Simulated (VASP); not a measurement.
Given:

```
CdSe
1.0
    2.19221    -3.79702     0.00000
    2.19221     3.79702     0.00000
    0.00000     0.00000     7.13745
Cd Se
2 2
Direct
  0.66667   0.33333   0.50010
  0.33333   0.66667   0.00010
  0.66008   0.33992   0.87590
  0.33333   0.66667   0.37590
```

Computed with PBE GGA, VASP's PBE PAW potentials (set 64) (plane waves; VASP). Run with 480 eV cut-off, 6×6×4 Γ-centred mesh, Gaussian smearing of 0.050 eV, potentials Cd Se.

Which forces act on the atoms, in eV/Å?

```csv
atom,Fx,Fy,Fz
Cd1,0.000,0.006,-0.012
Cd2,0.000,0.226,-0.004
Se3,0.000,-0.251,0.002
Se4,0.000,0.020,0.014
```

Give the stress tensor in GPa (positive for a compressed cell).

```
-0.11   0.00   0.00
 0.00   0.66   0.23
 0.00   0.23   0.43
```
The pressure is its mean diagonal, 0.33 GPa.

The compound is CdSe in the wurtzite structure. This cell was strained or had an atom moved on purpose.
